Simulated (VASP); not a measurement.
All values below come from PBEsol GGA, VASP's PBE PAW potentials (set 64) (plane waves; VASP).

VASP ran on this input.

**KPOINTS**
```
Automatic mesh
0
Gamma
6 6 6
0 0 0
```

### INCAR
```
SIGMA = 0.05   # width (eV)
NELM = 100
SYSTEM = Li2Se
EDIFF = 1E-7
ENCUT = 600   # plane-wave cut-off (eV)
LREAL = .False.
LMAXMIX = 4
ISIF = 2   # forces and stress, cell fixed
ALGO = Normal   # blocked Davidson
LWAVE = .False.
PREC = Accurate
LASPH = .True.   # aspherical one-centre terms
GGA = PS   # PBEsol
ISMEAR = 0   # Gaussian
LCHARG = .False.
```

### POSCAR
```
Li2Se
5.9579650
  0.0000000000   0.5000000169   0.5000000169
  0.5000000169   0.0000000000   0.5000000169
  0.5000000169   0.5000000169   0.0000000000
Li Se
2 1
Direct
  0.2500000000   0.2500000000   0.2500000000
  0.7500000000   0.7500000000   0.7500000000
  1.0083921269   0.0083921269   0.9916078731
```

POTCAR, in this order: Li_sv Se (PBE.64 set). Program: vasp_std.

### Question
What does the run give for the energy per atom (σ→0), largest force, band gap (on the k-mesh)?

### Answer

```
Quantity                          Result
------------------------  --------------
energy per atom (σ→0)     -3.852 eV/atom
band gap (on the k-mesh)         2.81 eV
largest force                 0.176 eV/Å
```

File OSZICAR:
```
...
DAV:   8    -0.115556165928E+02   -0.31401E-02   -0.18439E-02   782   0.101E+00    0.194E-01
DAV:   9    -0.115555534867E+02    0.63106E-04   -0.12654E-03   848   0.194E-01    0.957E-02
DAV:  10    -0.115557005791E+02   -0.14709E-03   -0.23947E-04   676   0.114E-01    0.355E-02
DAV:  11    -0.115557016574E+02   -0.10782E-05   -0.15599E-05   806   0.354E-02    0.119E-02
DAV:  12    -0.115557038536E+02   -0.21962E-05   -0.29285E-06   682   0.132E-02    0.273E-03
DAV:  13    -0.115557036086E+02    0.24496E-06   -0.25068E-07   806   0.497E-03    0.969E-04
DAV:  14    -0.115557036002E+02    0.83519E-08   -0.92378E-09   406   0.106E-03
   1 F= -.11555704E+02 E0= -.11555704E+02  d E =-.131221E-26
```

The compound is Li2Se in the antifluorite structure. This cell was strained or had an atom moved on purpose.
